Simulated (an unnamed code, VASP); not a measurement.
# Cross-check of AlCu (AlCu in the L11 ordering) between VASP and the unnamed code

Aim: how closely do two programs agree when they are given the same cell, functional and k mesh? The cell is generated by rule, not measured, and may not be a known phase. The cell is taken from a series of runs on this material, whose earlier steps may have relaxed, scaled, displaced or heated it; both programs get it as it stands.

Method: plane waves, with VASP 6.6.1 beside it; PBE, in the unnamed code.

The structure was built from a prototype and need not be the compound's stable phase.

## 1. The structure

The structure is trigonal, space group R-3m (No. 166). Conventional cell: a = 2.784 Å, b = 2.784 Å, c = 12.335 Å, α = 90.00°, β = 90.00°, γ = 120.00°. Nearest to Al lie 6 Cu at 2.61 Å and 6 Al at 2.78 Å. Nearest to Cu lie 6 Al at 2.61 Å and 6 Cu at 2.78 Å. Farther neighbours are not listed.

## 2. VASP: relaxation of cell and atoms, PBE

The relaxed volume is the usual yardstick between codes: in a stiff, nearly cubic crystal its relative difference is about their pressure difference at one cell divided by the bulk modulus.

Lines of VASP's logs that name or quote its potential files are left out.

Input file INCAR:

```
SYSTEM = AlCu
PREC = Accurate
ENCUT = 600
EDIFF = 1E-07
NELM = 120
ISMEAR = 1
SIGMA = 0.2
LREAL = .FALSE.
ALGO = Normal
GGA = PE
NBANDS = 13
LASPH = .TRUE.
LORBIT = 11
LWAVE = .FALSE.
LCHARG = .FALSE.
ISIF = 3
IBRION = 2
NSW = 80
EDIFFG = -0.005
GGA_COMPAT = .FALSE.
NELMIN = 4
KPAR = 2
```

Input file POSCAR:

```
AlCu
1.0
    3.6864420000      1.7177200000      1.7177200000
    1.7177200000      3.6864420000      1.7177200000
    1.7177200000      1.7177200000      3.6864420000
Al Cu
1 1
Direct
    0.0000000000      0.0000000000      0.0000000000
    0.5000000000      0.5000000000      0.5000000000
```

Input file KPOINTS:

```
Automatic mesh
0
Gamma
12 12 12
0 0 0
```

The projector-augmented-wave data sets are Al and Cu (PBE family, release 64).

The run is started by

```
$ mpirun -np 2 vasp_std
```

Numbers of over 12 decimals in the logs are rounded to 6 here.

Log:

```text
[banner, memory and clock lines left out]
running    2 mpi-ranks, on    1 nodes
 distrk:  each k-point on    1 cores,    2 groups
 distr:  one band on    1 cores,    1 groups

 POSCAR found type information on POSCAR AlCu
 POSCAR found :  2 types and       2 ions
 LDA part: xc-table for (Slater+PW92), standard interpolation
 POSCAR, INCAR and KPOINTS ok, starting setup
 FFT: planning ... GRIDC
 FFT: planning ... GRID_SOFT
 FFT: planning ... GRID
 WAVECAR not read
 entering main loop
       N       E                     dE             d eps       ncg     rms          rms(c)
DAV:   1     0.567149556349E+02    0.56715E+02   -0.66277E+03  4995   0.150E+03
DAV:   2    -0.736442195363E+01   -0.64079E+02   -0.58179E+02  5104   0.227E+02
DAV:   3    -0.967706769284E+01   -0.23126E+01   -0.22403E+01  6280   0.499E+01
DAV:   4    -0.972322718653E+01   -0.46159E-01   -0.46136E-01  5928   0.570E+00
DAV:   5    -0.972489574774E+01   -0.16686E-02   -0.16685E-02  7301   0.114E+00    0.131E+01
DAV:   6    -0.113853187794E+02   -0.16604E+01   -0.62661E+01  6113   0.190E+02    0.113E+01
DAV:   7    -0.784244634657E+01    0.35429E+01   -0.10075E+01  5966   0.853E+01    0.237E+00
DAV:   8    -0.772257063426E+01    0.11988E+00   -0.11171E+00  6834   0.262E+01    0.107E+00
DAV:   9    -0.770789480137E+01    0.14676E-01   -0.12893E-01  6380   0.831E+00    0.264E-01
DAV:  10    -0.770718807616E+01    0.70673E-03   -0.98866E-03  6361   0.253E+00    0.871E-02
DAV:  11    -0.770704962378E+01    0.13845E-03   -0.88632E-04  7442   0.650E-01    0.236E-02
DAV:  12    -0.770705704794E+01   -0.74242E-05   -0.42230E-05  7115   0.143E-01    0.210E-02
DAV:  13    -0.770704965632E+01    0.73916E-05   -0.41113E-05  6239   0.166E-01    0.162E-03
DAV:  14    -0.770704959775E+01    0.58573E-07   -0.59212E-07  6671   0.119E-02
   1 F= -.77070496E+01 E0= -.77075240E+01  d E =-.770705E+01
 curvature:   0.00 expect dE= 0.000E+00 dE for cont linesearch  0.000E+00
 trial: gam= 0.00000 g(F)=  0.208E-57 g(S)=  0.271E-03 ort = 0.000E+00 (trialstep = 0.100E+01)
 search vector abs. value=  0.271E-03
 bond charge predicted
       N       E                     dE             d eps       ncg     rms          rms(c)
DAV:   1    -0.771213628350E+01   -0.50866E-02   -0.68422E-02  5969   0.665E+00    0.597E-01
DAV:   2    -0.771193678451E+01    0.19950E-03   -0.84229E-02  6080   0.755E+00    0.455E-01
DAV:   3    -0.770729895904E+01    0.46378E-02   -0.26119E-02  6045   0.419E+00    0.106E-01
DAV:   4    -0.770712521386E+01    0.17375E-03   -0.30504E-04  6543   0.360E-01    0.116E-02
DAV:   5    -0.770712366878E+01    0.15451E-05   -0.83235E-06  7253   0.298E-02    0.549E-03
DAV:   6    -0.770712363797E+01    0.30804E-07   -0.84056E-07  6942   0.148E-02
   2 F= -.77071236E+01 E0= -.77075995E+01  d E =-.740402E-04
 trial-energy change:   -0.000074  1 .order   -0.000083   -0.000271    0.000105
 step:   0.6904(harm=  0.7198)  dis= 0.00000  next Energy=    -7.707140 (dE=-0.906E-04)
 bond charge predicted
       N       E                     dE             d eps       ncg     rms          rms(c)
DAV:   1    -0.770762222195E+01   -0.49855E-03   -0.65417E-03  5969   0.204E+00    0.187E-01
DAV:   2    -0.770762560350E+01   -0.33815E-05   -0.84361E-03  6050   0.238E+00    0.143E-01
DAV:   3    -0.770715491452E+01    0.47069E-03   -0.25311E-03  6040   0.132E+00    0.312E-02
DAV:   4    -0.770714036372E+01    0.14551E-04   -0.22659E-05  6244   0.821E-02    0.501E-03
DAV:   5    -0.770713994145E+01    0.42227E-06   -0.17035E-06  7376   0.257E-02    0.134E-03
DAV:   6    -0.770713986716E+01    0.74288E-07   -0.77668E-08  3187   0.374E-03
   3 F= -.77071399E+01 E0= -.77076152E+01  d E =-.902694E-04
 curvature:  -0.36 expect dE=-0.124E-05 dE for cont linesearch -0.131E-06
 trial: gam=-0.02399 g(F)=  0.237E-58 g(S)=  0.347E-05 ort = 0.997E-05 (trialstep = 0.938E+00)
 search vector abs. value=  0.315E-05
 reached required accuracy - stopping structural energy minimisation
```

From OUTCAR (step 2):

```text
ion  position               nearest neighbor table
   1  0.000  0.000  0.000-   2 2.61   2 2.61   2 2.61   2 2.61   2 2.61   2 2.61
   2  0.500  0.500  0.500-   1 2.61   1 2.61   1 2.61   1 2.61   1 2.61   1 2.61

  LATTYP: Found a trigonal (rhomboedric) cell.
 ALAT       =     4.4148588444
 COS(alpha) =     0.8011456280

 Subroutine GETGRP returns: Found 12 space group operations
 (whereof 12 operations were pure point group operations)

The static configuration has the point symmetry D_3d.

 Found    189 irreducible k-points:

   k-points           NKPTS =    189   k-points in BZ     NKDIM =    189   number of bands    NBANDS=     13

   dimension x,y,z NGX =    36 NGY =   36 NGZ =   36
   dimension x,y,z NGXF=    72 NGYF=   72 NGZF=   72

   ENCUT  =  600.0 eV  44.10 Ry    6.64 a.u.   8.82  8.82  8.82*2*pi/ulx,y,z

   NELECT =      14.0000    total number of electrons

 k-points in reciprocal lattice and weights: Automatic mesh
   0.00000000  0.00000000  0.00000000       0.001
   0.08333333  0.00000000  0.00000000       0.003
   0.16666667 -0.00000000 -0.00000000       0.003
   0.25000000  0.00000000  0.00000000       0.003
   0.33333333 -0.00000000  0.00000000       0.003
   0.41666667 -0.00000000 -0.00000000       0.003
   0.50000000  0.00000000  0.00000000       0.002
   0.08333333  0.08333333  0.00000000       0.003
   0.16666667  0.08333333  0.00000000       0.007
[...]
-0.41666667  0.50000000  0.41666667       0.003
   0.50000000  0.50000000  0.50000000       0.001

 average (electrostatic) potential at core
       1 -72.2857       2 -63.7707

 E-fermi :   8.1281

 k-point     1 :       0.0000    0.0000    0.0000
  band No.  band energies     occupation
    ...
      3       4.7606      2.00000
      4       4.7606      2.00000
      5       5.0958      2.00000
      6       5.0958      2.00000
      7       5.6026      2.00000
      8       8.7234     -0.00021
      9      21.5319      0.00000
     10      21.5319      0.00000
     11      21.6389      0.00000
     12      21.6389      0.00000
    ...

 k-point     2 :       0.0833    0.0000    0.0000
  band No.  band energies     occupation
    ...
      3       4.6885      2.00000
      4       4.8078      2.00000
      5       4.8127      2.00000
      6       5.0821      2.00000
      7       6.0259      2.00000
      8       8.8880     -0.00000
      9      18.7923      0.00000
     10      20.0921      0.00000
     11      21.6297      0.00000
     12      23.2313      0.00000
    ...

 k-point     3 :       0.1667   -0.0000   -0.0000
  band No.  band energies     occupation
    ...
      3       4.4004      2.00000
      4       4.6504      2.00000
      5       4.9522      2.00000
      6       5.0509      2.00000
      7       6.6621      2.00000
      8       9.4146     -0.00000
      9      15.6207      0.00000
     10      18.9080      0.00000
     11      19.9967      0.00000
     12      20.7804      0.00000
    ...

  Total       -0.0003017     -0.0003017     -0.0003017      0.0048947      0.0048947      0.0048947
  in kB       -0.0174592     -0.0174592     -0.0174592      0.2832977      0.2832977      0.2832977
  external PRESSURE =      -0.0174592 kB  Pullay stress =       0.0000000 kB

  energy-cutoff  :      600.00
  volume of cell :       27.68
      direct lattice vectors                 reciprocal lattice vectors
     3.690841860  1.720772499  1.720772499     0.385132734 -0.122463608 -0.122463608
     1.720772499  3.690841860  1.720772499    -0.122463608  0.385132734 -0.122463608
     1.720772499  1.720772499  3.690841860    -0.122463608 -0.122463608  0.385132734

 POSITION                                       TOTAL-FORCE (eV/Angst)
 -----------------------------------------------------------------------------------
      0.00000      0.00000      0.00000        -0.000000     -0.000000      0.000000
      3.56619      3.56619      3.56619         0.000000      0.000000     -0.000000
 -----------------------------------------------------------------------------------
    total drift:                                0.000000      0.000000      0.000000

  FREE ENERGIE OF THE ION-ELECTRON SYSTEM (eV)
  ---------------------------------------------------
  free  energy   TOTEN  =        -7.7071398672 eV

  energy  without entropy=       -7.7085659513  energy(sigma->0) =       -7.70761523

 reached required accuracy - stopping structural energy minimisation

 total charge
# of ion       s       p       d       tot
------------------------------------------
    1        0.407   0.380   0.000   0.787
    2        0.442   0.387   9.147   9.976
--------------------------------------------------
tot          0.849   0.767   9.147  10.763

[... 3 further parts left out ...]
```

## 3. The unnamed code: relaxation of cell and atoms, PBE

The unnamed code runs on its default PAW (the set named soft_2) files.

The same cell, functional, mesh and smearing now go to the unnamed code, which takes its cutoff from its data sets.

Input file input.yaml:

```yaml
crystal:
  lattice:
    - [3.6864419633, 1.7177202726, 1.7177202726]
    - [1.7177202726, 3.6864419633, 1.7177202726]
    - [1.7177202726, 1.7177202726, 3.6864419633]
  atoms:
    - { symbol: Al, position: [0.0, 0.0, 0.0] }
    - { symbol: Cu, position: [0.5, 0.5, 0.5] }
kpoints:
  mp_grid: { grid: [12, 12, 12] }
hamiltonian:
  xc: pbe
scf:
  occupations: { method: methfessel_paxton, width: 0.2 }
output:
  forces: true
  stress: true
  eigenvalues: true
relax:
  adjacent_minimum: "off"
  f_tol: 0.001
  max_steps: 60
  cell: { stress_tol: 0.01 }
```

The run is started by

```
$ dft run input.yaml --threads 4 --pin off --max-ram 8192MiB --backend cpu --events-out ev --progress --plain --runs-dir out
```

Log:

```text
basis.fft_grid_basis auto: the FFT boxes are laid along the combinations [[1, 0, -1], [0, 1, -1], [0, 0, 1]] of the cell's own vectors, 2.784, 2.784 and 4.415 Å long. The dense box has 20×20×30 points. Along the cell's own vectors, as sized, it would have 30×30×30, 2.25 times as many. Of the 12 symmetry operations that the crystal satisfies within crystal.symmetry.tolerance (time reversal apart; of a slab, those that [...]
Engine: dft, aarch64-unknown-linux-gnu
Pseudopotentials: kind: paw
Pseudopotential: Al, paw, valence charge 3, recommended cutoff 420 eV (normal), Al.paw
Pseudopotential: Cu, paw, valence charge 19, recommended cutoff 420 eV (normal), Cu.paw
Functional definition: PBE
  parameter kappa = 0.804
  parameter beta = 0.066725
  exchange = pbe_x(kappa = kappa, mu = beta*pi^2/3)
  correlation = pbe_c(beta = beta)
Crystal: 2 atoms, lattice volume = 27.603 Å³
Basis set: ecut = 420 eV, 541 PW (Γ), FFT grids on a1−a3, a2−a3, a3, exchange–correlation on 40×40×60 points (8 copies of the dense FFT grid, shifted against one another)
Bands: 15, of which v1, the nominal top of the filled ones, is band 11 counted from 1 (10 counted from 0)
Symmetry: 12 space group operations
Space group: R-3m (ITA 166), of the structure as read, at distance tolerance 3.0e-5 Å
k-points: 189 of 1728
Non-local potential: Al, projectors of the file, l = 0: 2, l = 1: 2, l = 2: 1
Non-local potential: Cu, projectors of the file, l = 0: 3, l = 1: 2, l = 2: 3, l = 3: 1
PAW form: soft (Blöchl's): semilocal exchange-correlation on the pseudo side does not see the compensation charge
PAW one-centre angular grid: Al, 110 points (default); XC on 64 Gauss nodes
PAW one-centre angular grid: Cu, 590 points (default); XC on 64 Gauss nodes
Initial density: superposition of atomic densities (neutral atoms: chi_scale 0, normalization atom), corrected by the library's trained network
Initial wavefunctions: pseudopotential atomic-orbital guess
Functional: x = pbe(κ = 0.804, μ = 0.219515), c = pbe(β = 0.066725)
SCF iter   1: F=—  HF=-7162.912495 eV  |F-HF|=—  |Δ(HF+E_count)|=         —  Δρ=1.76e-3  dr2=1.33e-3  ethr=1.77e-3  ⟨swp⟩=4.1  Hψ=12668  notcnv=0
preconditioner: auto → none  [metal: Δε(μ)=0.067 eV  Ē_g=9.497 eV  σ=0.200 eV  W_gap=0.28  n_scr=2 (ndim 8)  ℏωp=26.4 eV  f_vac=0.000  D(μ)=0.57/eV (n_scr^D=2)  sad-step TF]
SCF iter   2: F=—  HF=-7162.912328 eV  |F-HF|=—  |Δ(HF+E_count)|=   1.67e-4  S|Δr|=    0.00e0  Δρ=1.40e-3  dr2=9.66e-4  ethr=6.05e-6  ⟨swp⟩=2.2  Hψ=5406  notcnv=0
SCF iter   3: F=—  HF=-7162.912092 eV  |F-HF|=—  |Δ(HF+E_count)|=   2.36e-4  S|Δr|=    0.00e0  Δρ=2.78e-4  dr2=2.33e-5  ethr=4.39e-6  ⟨swp⟩=1.9  Hψ=3409  notcnv=0
SCF iter   4: F=—  HF=-7162.912120 eV  |F-HF|=—  |Δ(HF+E_count)|=   2.80e-5  S|Δr|=    0.00e0  Δρ=1.13e-4  dr2=2.23e-6  ethr=1.06e-7  ⟨swp⟩=2.0  Hψ=4028  notcnv=0
SCF iter   5: F=—  HF=-7162.912120 eV  |F-HF|=—  |Δ(HF+E_count)|=   8.70e-8  S|Δr|=    0.00e0  Δρ=4.57e-5  dr2=3.06e-7  ethr=1.01e-8  ⟨swp⟩=2.3  Hψ=4349  notcnv=0
SCF iter   6: F=-7162.912120 eV  HF=-7162.912120 eV  |F-HF|=4.61e-9  |Δ(HF+E_count)|=   2.32e-8  S|Δr|=    0.00e0  Δρ=8.48e-6  dr2=9.23e-9  ethr=4.55e-10  ⟨swp⟩=4.6  Hψ=10551  notcnv=0
SCF 1 converged in 6 iterations: F = -7162.912120 eV  dr2 = 9.23e-9
  greatest PAW one-centre occupation: 1.000 electrons in one spin orbital (limit 2), on the Cu atom at site 1 (counted from 0), in its partial waves of l = 0
relax step   1: F+E_penalty+E_count = -7162.91212005 eV  Δ(F+E_penalty+E_count) = +0.000e0 eV  max|allowed force component| = 2.004e-28 eV/Å  Δτ_max = 0.0000 Å  P = +0.008 GPa  Ω = 27.603 Å³  (6 SCF iters, dr2 threshold 1.00e-7 eV, accepted)
Initial density: handed on by an earlier stage of this run
Initial wavefunctions: pseudopotential atomic-orbital guess (no wavefunctions were taken with the density)
iter 1 solved again at ethr=3.18e-9 eV; its pass at ethr=3.10e-3 eV (dr2=7.00e-7 eV) is discarded
SCF iter   1: F=—  HF=-7162.912089 eV  |F-HF|=—  |Δ(HF+E_count)|=         —  Δρ=7.76e-6  dr2=7.17e-9  ethr=3.18e-9  ⟨swp⟩=3.3  Hψ=21337  notcnv=0
preconditioner: auto → none  [metal: Δε(μ)=0.066 eV  Ē_g=9.508 eV  σ=0.200 eV  W_gap=0.28  n_scr=2 (ndim 8)  ℏωp=26.4 eV  f_vac=0.000  D(μ)=0.59/eV (n_scr^D=2)]
SCF iter   2: F=—  HF=-7162.912120 eV  |F-HF|=—  |Δ(HF+E_count)|=   3.12e-5  S|Δr|=    0.00e0  Δρ=1.71e-6  dr2=4.63e-10  ethr=3.26e-11  ⟨swp⟩=2.0  Hψ=4340  notcnv=0
SCF iter   3: F=—  HF=-7162.912120 eV  |F-HF|=—  |Δ(HF+E_count)|=  2.81e-10  S|Δr|=    0.00e0  Δρ=1.46e-6  dr2=2.73e-10  ethr=2.10e-12  ⟨swp⟩=2.4  Hψ=4596  notcnv=0
SCF iter   4: F=—  HF=-7162.912120 eV  |F-HF|=—  |Δ(HF+E_count)|=  3.82e-11  S|Δr|=    0.00e0  Δρ=3.10e-7  dr2=1.93e-11  ethr=1.24e-12  ⟨swp⟩=2.4  Hψ=3993  notcnv=0
SCF iter   5: F=—  HF=-7162.912120 eV  |F-HF|=—  |Δ(HF+E_count)|=  1.82e-12  S|Δr|=    0.00e0  Δρ=9.16e-8  dr2=1.97e-12  ethr=8.76e-14 (applied; sched 1.00e-12)  ⟨swp⟩=1.0  Hψ=2883  notcnv=0
SCF iter   6: F=-7162.912120 eV  HF=-7162.912120 eV  |F-HF|=1.82e-12  |Δ(HF+E_count)|=    0.00e0  S|Δr|=    0.00e0  Δρ=1.27e-8  dr2=3.58e-14  ethr=1.00e-12  ⟨swp⟩=4.1  Hψ=9252  notcnv=0
SCF 2 converged in 6 iterations: F = -7162.912120 eV  dr2 = 3.58e-14
relax step   2: F+E_penalty+E_count = -7162.91212006 eV  Δ(F+E_penalty+E_count) = -4.660e-9 eV  max|allowed force component| = 2.019e-28 eV/Å  Δτ_max = 0.0000 Å  P = +0.008 GPa  Ω = 27.603 Å³  stress off target by 9.12e-3 GPa  SCF on the basis re-selected at this cell (its energy is not comparable with the rows above)  (6 SCF iters)
basis re-selected at this cell: Δ(F+E_penalty+E_count) = -4.660e-9 eV, ΔP = +0.000 GPa vs the last step (what re-selecting the basis moved, of the pressure what is left beyond the Pulay correction that the steps carried, after the strain that the cell walked since its last selection, with what the two solves' SCF thresholds leave and, on support functions, any second-order correction that the steps lacked; it is no m [...]
SCF converged after 6 iterations
Stability not checked: this state was not tested for a lower state beside it, because cold or Methfessel-Paxton smearing, or corrected tetrahedra, fill the levels in a way that the test cannot read (fill_not_monotonic; see scf.lower_state_search)
Free energy (F): -7162.912120 eV
Harris-Foulkes:  -7162.912120 eV  (|F-HF|=1.82e-12)
Internal energy: -7162.913401 eV  (E = F + TS)
E sigma→0 (E₀):  -7162.912440 eV
Entropy (-TS):   0.001281 eV (0.641 meV/atom)
Fermi energy:    12.058977 eV
--- Per-component energies (eV) ---
  E_band       = -437.516132
  E_kinetic    = 323.241478
  E_local      = -5502.565736  (includes V_loc(G=0)·N_el)
  E_nonlocal   = 398.746958
  E_hartree    = 2471.063988
  E_xc         = -129.687908
  E_vxc        = -145.048510  (∫ρ·V_xc dr)
  E_paw        = -2129.426593  (= ΣΔE_a)
  E_vpaw       = -454.018564  (= ΣTr[D̂ρ^β])
  E_aug_tail   = 0.000278  (compensation charges beyond the density's cutoff)
  E_ewald      = -2594.285867
  E_smearing   = 0.001281  (= −TS)
  E_closure    = 0.000000  (closes the sum)
  Σ components = -7162.912120   (vs F -7162.912120, Δ=0.00e0)
--- Forces (eV/Å), atoms counted from 1 ---
  atom   1  Al     0.00000000     0.00000000     0.00000000
  atom   2  Cu     0.00000000     0.00000000     0.00000000
  max |Σ_I F_I| component: 4.04e-28 eV/Å
--- Stress (GPa, compression-positive) ---
        0.008354      -0.000766      -0.000766
       -0.000766       0.008354      -0.000766
       -0.000766      -0.000766       0.008354
  P = ⅓ Tr σ = 0.0084 GPa (0.084 kbar)
--- Band table (eV; the first three rows and the last of 189) ---
  k-point 0: bands = [... 7 lower, 8.7139, 9.0564, 9.0564, 9.5179, 12.6719, 25.4803, 25.4803, 25.4855]
  k-point 1: bands = [... 7 lower, 8.7566, 8.7670, 9.0423, 9.9565, 12.8348, 22.7067, 24.0083, 25.5366]
  k-point 2: bands = [... 7 lower, 8.6003, 8.9092, 9.0103, 10.5980, 13.3569, 19.5463, 22.8367, 23.8956]
  k-point 188: bands = [... 7 lower, 8.7119, 8.7119, 9.0809, 9.0809, 20.0012, 22.7279, 24.4950, 24.4950]
--- Relaxed structure (1 steps of the walk, 1 accepted, 1 SCFs on fresh bases) ---
  F+E_penalty+E_count = -7162.91212006 eV   max|allowed force component| = 2.019e-28 eV/Å   (the final SCF, on the basis selected at the relaxed cell)
  cell:  # Å, volume = 27.6035 Å³
    - [3.6864419633, 1.7177202726, 1.7177202726]
    - [1.7177202726, 3.6864419633, 1.7177202726]
    - [1.7177202726, 1.7177202726, 3.6864419633]
  atoms:
    - { symbol: Al, position: [0.0, 0.0, 0.0] }
    - { symbol: Cu, position: [0.500000, 0.500000, 0.500000] }
```

Wall time 2.4 s (4 threads of Arm Neoverse V2, shared host); peak memory 0.38 GiB.

The column dr2 measures how far the density is from self-consistency, as an energy; F and HF (Harris–Foulkes) agree once it is small.

## 4. Differences

Known differences besides the potentials themselves: the data sets hold 22 valence electrons in the unnamed code (on its default PAW (the set named soft_2) files) and 14 in VASP; the cutoff is 420 eV in the unnamed code and 600 eV in VASP; the unnamed code adds a Pulay correction to the stress that steers its cell, VASP none. Total energies have different zeros and are not compared.

Compared:

```
                                         quantity  unnamed  VASP  difference
                                      volume (Å³)   27.60  27.68     -0.28 %
edge a after relaxation, in the typed setting (Å)   4.415  4.421     -0.14 %
```

## 5. What came out

```json
{
 "difference in volume (relaxation of cell and atoms, PBE)": "-0.28 %"
}
```

**Reading.** The difference in volume is -0.28 % (relaxation of cell and atoms, PBE), within the 1.2 % picked in this series as the mark of a large difference, as far as the stopping tolerances let one tell. The data sets hold unlike numbers of valence electrons (22 in the unnamed code and 14 in VASP), so part of the differences may come from the potentials. How closely two codes agree says nothing of how well the functional describes the real material.

[Lines on the potential files, build, host, timing and source positions are cut from VASP's logs without a mark.]

[Logs are printed without paths, hosts, clocks, repeated set-up lines and the standing remarks that a program may print on its own settings, such as how far it seeks lower states.]

[Hosts, paths, dates, database ids (printed as entryN), source tags and the programs' standing remarks are cut or masked in the printed files.]

[VASP runs that did not converge can be left out without a line of their own.]
